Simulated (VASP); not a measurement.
Method: PBE GGA, VASP's PBE PAW potentials (set 64) (plane waves; VASP 6.6.1).

Input for VASP

**INCAR**
```
ALGO = Normal
DIPOL = 0.5 0.5 0.5
EDIFF = 1E-6
ENCUT = 400
GGA = PE
IDIPOL = 3
ISMEAR = 1
LASPH = T
LCHARG = F
LDIPOL = T
LMAXMIX = 4
LORBIT = 11
LREAL = F
LVHAR = T
LWAVE = F
NELM = 100
NELMIN = 4
PREC = Normal
SIGMA = 0.1
SYSTEM = Cu16H
```

**KPOINTS**
```
K-points
0
Gamma
  6 6 1
```

**POSCAR**
```
Cu16H
1
    5.1357214723     0.0000000000     0.0000000000
    2.5678602332     4.4476652414     0.0000000000
    0.0000000000     0.0000000000    20.3733409520
Cu H
16 1
Direct
  0.0000000000   0.0000000000   0.3484821117
  0.4999216797   0.0001566407   0.3470220607
  0.0001566407   0.4999216797   0.3470220607
  0.4999216797   0.4999216797   0.3470220607
  0.1671687833   0.1671687833   0.4494790961
  0.6656634334   0.1671687833   0.4494790961
  0.1671687833   0.6656634334   0.4494790961
  0.6666670000   0.6666670000   0.4489864749
  0.8334482147   0.3331025707   0.5511210015
  0.3333330000   0.3333330000   0.5520613424
  0.8334482147   0.8334482147   0.5511210015
  0.3331025707   0.8334482147   0.5511210015
  0.0000000000   0.0000000000   0.6538336335
  0.4999718354   0.0000563292   0.6534326753
  0.0000563292   0.4999718354   0.6534326753
  0.4999718354   0.4999718354   0.6534326753
  0.0000000000   0.0000000000   0.7283219367
```

POTCAR, in this order: Cu H (PBE.64 set). Program: vasp_std. Read from the step before: WAVECAR.

Output of the run:

OSZICAR:
```
       N       E                     dE             d eps       ncg     rms          rms(c)
DAV:   1    -0.589008094772E+02   -0.58901E+02   -0.80516E-05  1982   0.250E-01    0.274E-02
DAV:   2    -0.589008305363E+02   -0.21059E-04   -0.18125E-04  1734   0.557E-01    0.385E-02
DAV:   3    -0.589008106209E+02    0.19915E-04   -0.12857E-04  1710   0.497E-01    0.212E-02
DAV:   4    -0.589007947159E+02    0.15905E-04   -0.39919E-05  1742   0.274E-01    0.449E-03
DAV:   5    -0.589007943445E+02    0.37139E-06   -0.62541E-06  1592   0.630E-02
   1 F= -.58900794E+02 E0= -.58896235E+02  d E =-.136786E-01
```

### OUTCAR
```
------------------------ aborting loop because EDIFF is reached ----------------------------------------
  FORCE on cell =-STRESS in cart. coord.  units (eV):
  Direction    XX          YY          ZZ          XY          YZ          ZX
  --------------------------------------------------------------------------------------
  Total       -4.4753994     -4.4753994     -1.1542776      0.0000005     -0.0000000      0.0000000
  in kB      -15.4080109    -15.4080107     -3.9739741      0.0000017     -0.0000000      0.0000000
  external PRESSURE =     -11.5966652 kB  Pullay stress =       0.0000000 kB
  volume of cell :      465.37
      direct lattice vectors                 reciprocal lattice vectors
     5.135721472  0.000000000  0.000000000     0.194714609 -0.112418511  0.000000000
     2.567860233  4.447665241  0.000000000     0.000000000  0.224837065  0.000000000
     0.000000000  0.000000000 20.373340952     0.000000000  0.000000000  0.049083751
 POSITION                                       TOTAL-FORCE (eV/Angst)
 -----------------------------------------------------------------------------------
      0.00000      0.00000      7.09974        -0.000000     -0.000000     -0.011909
      2.56786      0.00070      7.07000        -0.000000      0.005136      0.007052
      1.28453      2.22348      7.07000         0.004448     -0.002568      0.007052
      3.85119      2.22348      7.07000        -0.004448     -0.002568      0.007052
      1.28780      0.74351      9.15739         0.003152      0.001820     -0.000952
      3.84793      0.74351      9.15739        -0.003152      0.001820     -0.000952
      2.56786      2.96065      9.15739         0.000000     -0.003640     -0.000952
      5.13572      2.96511      9.14735        -0.000000     -0.000000      0.001142
      5.13572      1.48153     11.22818        -0.000000      0.005965     -0.002427
      2.56786      1.48255     11.24733        -0.000000     -0.000000      0.002857
      6.42054      3.70690     11.22818        -0.005166     -0.002982     -0.002427
      3.85090      3.70690     11.22818         0.005166     -0.002982     -0.002427
      0.00000      0.00000     13.32078        -0.000000     -0.000000     -0.008689
      2.56786      0.00025     13.31261         0.000000     -0.003171      0.000786
      1.28415      2.22371     13.31261        -0.002746      0.001585      0.000786
      3.85157      2.22371     13.31261         0.002746      0.001585      0.000786
      0.00000      0.00000     14.83835        -0.000000     -0.000000      0.003220
 -----------------------------------------------------------------------------------
    total drift:                                0.000013      0.000007      0.021626
  FREE ENERGIE OF THE ION-ELECTRON SYSTEM (eV)
  ---------------------------------------------------
  free  energy   TOTEN  =       -58.9007943445 eV

  energy  without entropy=      -58.8871157307  energy(sigma->0) =      -58.89623481

 total charge

# of ion       s       p       d       tot
------------------------------------------
    1        0.445   0.292   9.186   9.923
    2        0.450   0.284   9.186   9.921
    3        0.450   0.284   9.186   9.921
    4        0.450   0.284   9.186   9.921
    5        0.443   0.374   9.176   9.994
    6        0.443   0.374   9.176   9.994
    7        0.443   0.374   9.176   9.994
    8        0.442   0.376   9.174   9.991
    9        0.443   0.378   9.172   9.993
   10        0.435   0.380   9.174   9.989
   11        0.443   0.378   9.172   9.993
   12        0.443   0.378   9.172   9.993
   13        0.481   0.430   9.123  10.035
   14        0.437   0.278   9.201   9.915
   15        0.437   0.278   9.201   9.915
   16        0.437   0.278   9.201   9.915
   17        0.486   0.012   0.000   0.499
--------------------------------------------------
tot          7.609   5.435 146.862 159.906
```
(Selected blocks of OUTCAR.)

File OUTCAR:
```
 val. band max:        0.1422128331   @ k =   0.5000   0.0000   0.0000

 cond. band min:       0.1834439048   @ k =   0.1667   0.0000   0.0000


 Fermi energy:         0.1511964763

 k-point     1 :       0.0000    0.0000    0.0000
  band No.  band energies     occupation
      1      -8.5693      2.00000
      2      -7.3358      2.00000
      3      -5.7141      2.00000
      4      -4.8162      2.00000
      5      -4.5774      2.00000
      6      -4.5148      2.00000
      7      -4.5148      2.00000
      8      -4.3927      2.00000
      9      -4.3927      2.00000
     10      -4.3720      2.00000
     11      -4.2121      2.00000
     12      -4.0004      2.00000
     13      -4.0004      2.00000
     14      -3.9664      2.00000
     15      -3.9664      2.00000
     16      -3.9425      2.00000
     17      -3.9088      2.00000
     18      -3.9088      2.00000
     19      -3.8899      2.00000
     20      -3.7291      2.00000
     21      -3.5502      2.00000
     22      -3.5502      2.00000
     23      -3.4402      2.00000
     24      -3.0132      2.00000
     25      -3.0132      2.00000
     26      -2.9178      2.00000
     27      -2.7710      2.00000
     28      -2.7710      2.00000
     29      -2.7624      2.00000
     30      -2.7463      2.00000
     31      -2.6890      2.00000
     32      -2.6723      2.00000
     33      -2.6723      2.00000
     34      -2.6282      2.00000
     35      -2.6282      2.00000
     36      -2.6026      2.00000
     37      -2.6026      2.00000
     38      -2.5780      2.00000
     39      -2.4674      2.00000
     40      -2.4674      2.00000
     41      -2.4168      2.00000
     42      -2.4168      2.00000
     43      -2.3988      2.00000
     44      -2.3916      2.00000
     45      -2.3916      2.00000
     46      -2.2209      2.00000
     47      -2.2058      2.00000
     48      -2.2058      2.00000
     49      -2.0943      2.00000
     50      -2.0928      2.00000
     51      -2.0928      2.00000
...
```

The cell is a thin slab with vacuum, built from Cu (fcc): (111) face, H adsorbed on top of a Cu atom. Symmetry holds it there; H on this face prefers the hollow sites. The slab is a metal: the space between the printed band edges comes from the coarse k-mesh and is no gap.
